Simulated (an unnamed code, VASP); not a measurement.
# Te2Pd in two plane-wave programs

Aim: how closely do two programs agree when they are given the same cell, functional and k mesh? The cell is taken from a series of runs on this material, whose earlier steps may have relaxed, scaled, displaced or heated it; both programs get it as it stands.

Calculated with the unnamed code; plane waves, with VASP 6.6.1 beside it; LDA.

### Step 1. Starting point

The cell holds 3 atoms: 1 Pd and 2 Te. Its edges and angles: a = 3.750 Å, b = 3.750 Å, c = 31.000 Å, α = 90.0°, β = 90.0°, γ = 120.0°. Vacuum lies along c.

### Step 2. VASP: zone-centre phonons, LDA

Second derivatives magnify differences that forces hide, and they need a tight electronic threshold.

Lines of VASP's logs that name or quote its potential files are left out.

The input, INCAR:

```
SYSTEM = Te2Pd
PREC = Accurate
ENCUT = 500
EDIFF = 1E-08
NELM = 120
ISMEAR = 1
SIGMA = 0.2
LREAL = .FALSE.
ALGO = Normal
GGA = PW92
NBANDS = 17
LASPH = .TRUE.
LORBIT = 11
LWAVE = .FALSE.
LCHARG = .FALSE.
ISIF = 2
IBRION = 8
GGA_COMPAT = .FALSE.
NELMDL = -8
KPAR = 2
```

The input, POSCAR:

```
Te2Pd
1.0
    3.7503792358      0.0000000000      0.0000000000
   -1.8751896179      3.2479236921      0.0000000000
    0.0000000000      0.0000000000     31.0000000000
Pd Te
1 2
Direct
    0.3333333333      0.6666666667      0.3225806452
    0.6666666666      0.3333333334      0.3726084386
    0.6666666666      0.3333333334      0.2725528518
```

The input, KPOINTS:

```
Automatic mesh
0
Gamma
15 15 1
0 0 0
```

Potentials, in the order of the species: Pd and Te (LDA family, release 64).

The run is started by

```console
> mpirun -np 2 vasp_std
```

Numbers of over 12 decimals in the logs are rounded to 6 here.

Log:

```text
[banner, memory and clock lines left out]
running    2 mpi-ranks, on    1 nodes
 distrk:  each k-point on    1 cores,    2 groups
 distr:  one band on    1 cores,    1 groups

 POSCAR found type information on POSCAR PdTe
 POSCAR found :  2 types and       3 ions
|                                                                             |
|               ----> ADVICE to this user running VASP <----                  |
|                                                                             |
|     You enforced a specific xc type in the INCAR file but a different       |
|     [... a line on the potential file left out ...]
|     I HOPE YOU KNOW WHAT YOU ARE DOING!                                     |
|                                                                             |

 LDA part: xc-table for (Slater(with rela. corr.)+PW92), standard interpolation
 POSCAR, INCAR and KPOINTS ok, starting setup
 FFT: planning ... GRIDC
 FFT: planning ... GRID_SOFT
 FFT: planning ... GRID
 WAVECAR not read
 entering main loop
       N       E                     dE             d eps       ncg     rms          rms(c)
DAV:   1     0.157351618792E+03    0.15735E+03   -0.65460E+03   918   0.865E+02
DAV:   2     0.150632619318E-01   -0.15734E+03   -0.14892E+03  1394   0.159E+02
DAV:   3    -0.141722232164E+02   -0.14187E+02   -0.14086E+02  1091   0.586E+01
DAV:   4    -0.145036260423E+02   -0.33140E+00   -0.33099E+00  1450   0.101E+01
DAV:   5    -0.145069628373E+02   -0.33368E-02   -0.33367E-02  1422   0.101E+00
DAV:   6    -0.145070388616E+02   -0.76024E-04   -0.76024E-04  1473   0.994E-02
DAV:   7    -0.145070409965E+02   -0.21349E-05   -0.21349E-05  1438   0.159E-02
DAV:   8    -0.145070410678E+02   -0.71267E-07   -0.71244E-07  1507   0.211E-03    0.128E+01
DAV:   9    -0.142980224457E+02    0.20902E+00   -0.69228E-01  1097   0.798E+00    0.734E+00
DAV:  10    -0.143388243534E+02   -0.40802E-01   -0.10277E+00  1120   0.103E+01    0.264E+00
DAV:  11    -0.142029532757E+02    0.13587E+00   -0.55784E-01  1046   0.769E+00    0.411E-01
DAV:  12    -0.142046844252E+02   -0.17311E-02   -0.32067E-02  1207   0.106E+00    0.381E-01
DAV:  13    -0.142039172928E+02    0.76713E-03   -0.28334E-03  1175   0.519E-01    0.105E-01
DAV:  14    -0.142040650445E+02   -0.14775E-03   -0.21019E-04  1067   0.925E-02    0.796E-02
[...]
DAV:  24    -0.142047270824E+02   -0.91630E-06   -0.35681E-08  1125   0.176E-03    0.797E-04
DAV:  25    -0.142047281198E+02   -0.10374E-05   -0.40839E-08   930   0.125E-03    0.597E-04
DAV:  26    -0.142047282597E+02   -0.13987E-06   -0.44880E-09   975   0.684E-04    0.427E-04
DAV:  27    -0.142047284940E+02   -0.23429E-06   -0.14807E-09   905   0.204E-04    0.165E-04
DAV:  28    -0.142047286210E+02   -0.12703E-06   -0.16430E-09   911   0.291E-04    0.719E-05
DAV:  29    -0.142047286799E+02   -0.58853E-07    0.28656E-10   873   0.137E-04    0.519E-05
DAV:  30    -0.142047287266E+02   -0.46763E-07    0.26635E-10   760   0.641E-05    0.753E-05
DAV:  31    -0.142047287328E+02   -0.61361E-08    0.52030E-10   867   0.552E-05
   1 F= -.14204729E+02 E0= -.14202291E+02  d E =-.731227E-02
 Linear response reoptimize wavefunctions to high precision
DAV:   1    -0.142047287361E+02   -0.32958E-08    0.54051E-10   797   0.207E-05
DAV:   2    -0.142047287360E+02    0.81855E-11    0.54873E-10   851   0.625E-06
 Linear response DOF=           4
 Linear response progress:
  Degree of freedom:   1/  4
       N       E                     dE             d eps       ncg     rms          rms(c)
RMM:   1    -0.260730230568E+00   -0.26073E+00   -0.28007E-01  6835   0.341E+00
RMM:   2    -0.256688654552E+00    0.40416E-02   -0.65268E-03  5844   0.498E-01    0.153E-01
RMM:   3    -0.256921778188E+00   -0.23312E-03   -0.17661E-04  5880   0.945E-02    0.917E-02
RMM:   4    -0.257511836760E+00   -0.59006E-03   -0.30729E-04  6139   0.101E-01    0.170E-02
RMM:   5    -0.257445007740E+00    0.66829E-04   -0.88223E-06  6185   0.208E-02    0.984E-03
RMM:   6    -0.257397624930E+00    0.47383E-04   -0.57673E-06  6356   0.129E-02    0.164E-03
RMM:   7    -0.257401953641E+00   -0.43287E-05   -0.36155E-06  6561   0.492E-03    0.119E-03
RMM:   8    -0.257392952298E+00    0.90013E-05   -0.29779E-06  6584   0.113E-03    0.248E-04
RMM:   9    -0.257391521758E+00    0.14305E-05   -0.58256E-07  6805   0.456E-04    0.929E-05
RMM:  10    -0.257391868068E+00   -0.34631E-06   -0.24399E-07  6866   0.153E-04    0.548E-05
RMM:  11    -0.257391858256E+00    0.98121E-08   -0.98001E-08  6767   0.653E-05    0.151E-05
 first order change of Fermi-energy   0.79085E-04
 force on displaced ion       1 direction 1 :  -6.958   0.001   0.000
 Linear response progress:
  Degree of freedom:   2/  4
       N       E                     dE             d eps       ncg     rms          rms(c)
RMM:   1    -0.282924711615E+00   -0.28292E+00   -0.27004E-01  1710   0.336E+00
RMM:   2    -0.277887122964E+00    0.50376E-02   -0.65661E-03  1401   0.524E-01    0.174E-01
RMM:   3    -0.278080331394E+00   -0.19321E-03   -0.16220E-04  1419   0.993E-02    0.100E-01
RMM:   4    -0.278527705713E+00   -0.44737E-03   -0.86202E-05  1524   0.605E-02    0.197E-02
RMM:   5    -0.278569087458E+00   -0.41382E-04   -0.18302E-05  1616   0.190E-02    0.743E-03
RMM:   6    -0.278556527670E+00    0.12560E-04   -0.21745E-06  1579   0.732E-03    0.485E-03
RMM:   7    -0.278530063651E+00    0.26464E-04   -0.83059E-07  1604   0.721E-03    0.160E-03
RMM:   8    -0.278539104690E+00   -0.90410E-05   -0.50126E-07  1587   0.329E-03    0.753E-04
RMM:   9    -0.278537126147E+00    0.19785E-05   -0.15395E-07  1625   0.920E-04    0.360E-04
RMM:  10    -0.278535297908E+00    0.18282E-05    0.52620E-08  1620   0.500E-04    0.874E-05
RMM:  11    -0.278535661488E+00   -0.36358E-06   -0.17988E-08  1599   0.154E-04    0.382E-05
RMM:  12    -0.278535742382E+00   -0.80894E-07   -0.65680E-08  1679   0.550E-05    0.272E-05
RMM:  13    -0.278535808467E+00   -0.66084E-07   -0.55454E-08  1674   0.463E-05    0.932E-06
RMM:  14    -0.278535804388E+00    0.40791E-08    0.30539E-08  1694   0.339E-05    0.648E-06
 first order change of Fermi-energy   0.37664E-03
 force on displaced ion       1 direction 3 :   0.000   0.000  -6.872
 Linear response progress:
  Degree of freedom:   3/  4
       N       E                     dE             d eps       ncg     rms          rms(c)
RMM:   1    -0.409829005978E-01   -0.40983E-01    0.24050E-02  9391   0.105E+00
RMM:   2    -0.403257954077E-01    0.65711E-03   -0.16269E-03  6186   0.227E-01    0.694E-02
RMM:   3    -0.402432239772E-01    0.82571E-04   -0.95501E-05  6160   0.566E-02    0.415E-02
RMM:   4    -0.401682371164E-01    0.74987E-04   -0.22829E-05  6628   0.211E-02    0.159E-02
RMM:   5    -0.401376335178E-01    0.30604E-04   -0.46514E-06  6740   0.719E-03    0.365E-03
RMM:   6    -0.401355452354E-01    0.20883E-05    0.49089E-07  6888   0.299E-03    0.144E-03
RMM:   7    -0.401350266021E-01    0.51863E-06    0.63968E-07  6962   0.726E-04    0.828E-04
RMM:   8    -0.401346626649E-01    0.36394E-06    0.41490E-07  6930   0.327E-04    0.178E-04
RMM:   9    -0.401345233622E-01    0.13930E-06    0.11074E-07  6987   0.125E-04    0.428E-05
RMM:  10    -0.401345289378E-01   -0.55756E-08   -0.31703E-09  6993   0.552E-05    0.278E-05
 first order change of Fermi-energy  -0.84589E-05
 force on displaced ion       2 direction 1 :  -3.988   0.000  -0.000
 Linear response progress:
  Degree of freedom:   4/  4
       N       E                     dE             d eps       ncg     rms          rms(c)
RMM:   1    -0.802896817724E-01   -0.80290E-01    0.36654E-02  2110   0.105E+00
RMM:   2    -0.798080835641E-01    0.48160E-03   -0.16308E-03  1521   0.238E-01    0.186E-01
RMM:   3    -0.797016997656E-01    0.10638E-03   -0.15557E-04  1607   0.742E-02    0.118E-01
RMM:   4    -0.797076622295E-01   -0.59625E-05   -0.22706E-04  1658   0.697E-02    0.581E-02
RMM:   5    -0.796104974322E-01    0.97165E-04   -0.89980E-05  1610   0.465E-02    0.136E-02
RMM:   6    -0.796084602584E-01    0.20372E-05   -0.24854E-06  1604   0.104E-02    0.869E-03
RMM:   7    -0.796073918654E-01    0.10684E-05   -0.13449E-06  1632   0.620E-03    0.246E-03
RMM:   8    -0.796067768924E-01    0.61497E-06   -0.23554E-08  1635   0.364E-03    0.101E-03
RMM:   9    -0.796076583750E-01   -0.88148E-06   -0.38869E-09  1641   0.846E-04    0.601E-04
RMM:  10    -0.796084707184E-01   -0.81234E-06   -0.80639E-08  1637   0.444E-04    0.250E-04
RMM:  11    -0.796090519280E-01   -0.58121E-06   -0.44131E-08  1648   0.277E-04    0.161E-04
RMM:  12    -0.796101846139E-01   -0.11327E-05   -0.74893E-08  1646   0.240E-04    0.120E-04
RMM:  13    -0.796102925289E-01   -0.10792E-06   -0.19289E-07  1688   0.760E-05    0.529E-05
RMM:  14    -0.796110745184E-01   -0.78199E-06   -0.11626E-07  1698   0.159E-04    0.458E-05
RMM:  15    -0.796111703867E-01   -0.95868E-07   -0.23113E-07  1740   0.625E-05    0.161E-05
RMM:  16    -0.796111927728E-01   -0.22386E-07   -0.92407E-08  1750   0.441E-05    0.177E-05
RMM:  17    -0.796111955686E-01   -0.27958E-08   -0.65432E-08  1743   0.307E-05    0.925E-06
 first order change of Fermi-energy  -0.11102E+01
 force on displaced ion       2 direction 3 :   0.000   0.000  -7.033
 Linear response finished
```

Parts of OUTCAR (step 2):

```text
ion  position               nearest neighbor table
   1  0.333  0.667  0.323-   2 2.66   3 2.66   2 2.66   3 2.66   2 2.66   3 2.66
   2  0.667  0.333  0.373-   1 2.66   1 2.66   1 2.66   3 3.10
   3  0.667  0.333  0.273-   1 2.66   1 2.66   1 2.66   2 3.10

  LATTYP: Found a hexagonal cell.
 ALAT       =     3.7503792358
 C/A-ratio  =     8.2658307470

 Subroutine GETGRP returns: Found 12 space group operations
 (whereof  6 operations were pure point group operations)

The static configuration has the point symmetry C_3v.
 The point group associated with its full space group is D_3h.

 Found     27 irreducible k-points:

   k-points           NKPTS =     27   k-points in BZ     NKDIM =     27   number of bands    NBANDS=     17

   dimension x,y,z NGX =    28 NGY =   28 NGZ =  240
   dimension x,y,z NGXF=    56 NGYF=   56 NGZF=  480

   ENCUT  =  500.0 eV  36.75 Ry    6.06 a.u.   6.84  6.84 56.52*2*pi/ulx,y,z

   NELECT =      22.0000    total number of electrons

 k-points in reciprocal lattice and weights: Automatic mesh
   0.00000000  0.00000000  0.00000000       0.004
   0.06666667  0.00000000  0.00000000       0.027
   0.13333333  0.00000000  0.00000000       0.027
   0.20000000  0.00000000  0.00000000       0.027
   0.26666667  0.00000000  0.00000000       0.027
   0.33333333  0.00000000  0.00000000       0.027
   0.40000000  0.00000000  0.00000000       0.027
   0.46666667  0.00000000  0.00000000       0.027
   0.06666667  0.06666667  0.00000000       0.027
[...]
0.33333333  0.26666667  0.00000000       0.053
   0.33333333  0.33333333  0.00000000       0.009

 average (electrostatic) potential at core
       1 -83.5889       2 -97.8947       3 -97.8947

  Total        0.0657555      0.0657555      0.0772663      0.0000000      0.0000000      0.0000000
  in kB        0.2789974      0.2789974      0.3278371      0.0000000      0.0000000      0.0000000
  external PRESSURE =       0.2952773 kB  Pullay stress =       0.0000000 kB

  energy-cutoff  :      500.00
  volume of cell :      377.61
      direct lattice vectors                 reciprocal lattice vectors
     3.750379236  0.000000000  0.000000000     0.266639702  0.153944503  0.000000000
    -1.875189618  3.247923692  0.000000000     0.000000000  0.307889007  0.000000000
     0.000000000  0.000000000 31.000000000     0.000000000  0.000000000  0.032258065

 POSITION                                       TOTAL-FORCE (eV/Angst)
 -----------------------------------------------------------------------------------
     -0.00000      2.16528     10.00000         0.000000      0.000000     -0.000000
      1.87519      1.08264     11.55086        -0.000000     -0.000000      0.027046
      1.87519      1.08264      8.44914        -0.000000     -0.000000     -0.027046
 -----------------------------------------------------------------------------------
    total drift:                                0.000000     -0.000000      0.000027

 Eigenvectors and eigenvalues of the dynamical matrix
 ----------------------------------------------------

   1 f  =    4.760018 THz    29.908078 2PiTHz  158.777124 cm-1    19.685846 meV
             X         Y         Z           dx          dy          dz
     -0.000000  2.165282 10.000000     0.000000   -0.839802    0.000000
      1.875190  1.082641 11.550862    -0.000000    0.383883   -0.000000
      1.875190  1.082641  8.449138    -0.000000    0.383883    0.000000

   2 f  =    4.760018 THz    29.908078 2PiTHz  158.777124 cm-1    19.685846 meV
             X         Y         Z           dx          dy          dz
     -0.000000  2.165282 10.000000     0.839802    0.000000    0.000000
      1.875190  1.082641 11.550862    -0.383883   -0.000000   -0.000000
      1.875190  1.082641  8.449138    -0.383883   -0.000000    0.000000

   3 f  =    4.726959 THz    29.700356 2PiTHz  157.674364 cm-1    19.549121 meV
             X         Y         Z           dx          dy          dz
     -0.000000  2.165282 10.000000     0.000000   -0.000000   -0.840403
      1.875190  1.082641 11.550862     0.000000    0.000000    0.383225
      1.875190  1.082641  8.449138    -0.000000    0.000000    0.383225

   4 f  =    4.514302 THz    28.364197 2PiTHz  150.580914 cm-1    18.669645 meV
             X         Y         Z           dx          dy          dz
     -0.000000  2.165282 10.000000     0.000000   -0.000000    0.000000
      1.875190  1.082641 11.550862     0.000000    0.000000    0.707107
      1.875190  1.082641  8.449138    -0.000000    0.000000   -0.707107

   5 f  =    2.932342 THz    18.424447 2PiTHz   97.812394 cm-1    12.127186 meV
             X         Y         Z           dx          dy          dz
     -0.000000  2.165282 10.000000     0.000000    0.000000   -0.000000
      1.875190  1.082641 11.550862     0.000004    0.707107    0.000000
      1.875190  1.082641  8.449138    -0.000004   -0.707107    0.000000

   6 f  =    2.932342 THz    18.424447 2PiTHz   97.812394 cm-1    12.127186 meV
             X         Y         Z           dx          dy          dz
     -0.000000  2.165282 10.000000     0.000000    0.000000   -0.000000
      1.875190  1.082641 11.550862    -0.707107    0.000004    0.000000
      1.875190  1.082641  8.449138     0.707107   -0.000004   -0.000000

   7 f/i=    0.002325 THz     0.014610 2PiTHz    0.077564 cm-1     0.009617 meV
             X         Y         Z           dx          dy          dz
     -0.000000  2.165282 10.000000    -0.261645   -0.475682    0.000000
      1.875190  1.082641 11.550862    -0.286195   -0.520314    0.000000
      1.875190  1.082641  8.449138    -0.286195   -0.520314    0.000000

   8 f/i=    0.002325 THz     0.014610 2PiTHz    0.077564 cm-1     0.009617 meV
             X         Y         Z           dx          dy          dz
     -0.000000  2.165282 10.000000    -0.475682    0.261645   -0.000000
      1.875190  1.082641 11.550862    -0.520314    0.286195   -0.000000
      1.875190  1.082641  8.449138    -0.520314    0.286195   -0.000000

   9 f/i=    0.002922 THz     0.018360 2PiTHz    0.097472 cm-1     0.012085 meV
             X         Y         Z           dx          dy          dz
     -0.000000  2.165282 10.000000     0.000000    0.000000    0.541963
      1.875190  1.082641 11.550862     0.000000    0.000000    0.594254
      1.875190  1.082641  8.449138     0.000000    0.000000    0.594254

 ELASTIC MODULI CONTR FROM IONIC RELAXATION (kBar)
 Direction    XX          YY          ZZ          XY          YZ          ZX
 --------------------------------------------------------------------------------
 XX        -147.3462    -77.4822   -156.0814      0.0000     -0.0000     -0.0000
 YY         -77.4822   -147.3462   -156.0814     -0.0000      0.0000      0.0000
 ZZ        -156.0814   -156.0814   -216.7111     -0.0000      0.0000     -0.0000
 XY           0.0000     -0.0000     -0.0000    -34.9320     -0.0000     -0.0000
 YZ          -0.0000      0.0000      0.0000     -0.0000    -89.9865      0.0000
 ZX          -0.0000      0.0000     -0.0000      0.0000      0.0000    -78.7541
 --------------------------------------------------------------------------------
```

(Part 1 of 2 ends here.)

[Lines on the potential files, build, host, timing and source positions are cut from VASP's logs without a mark.]

[Logs are printed without paths, hosts, clocks, repeated set-up lines and the standing remarks that a program may print on its own settings, such as how far it seeks lower states.]

[Hosts, paths, dates, database ids (printed as entryN), source tags and the programs' standing remarks are cut or masked in the printed files.]

[VASP runs that did not converge can be left out without a line of their own.]
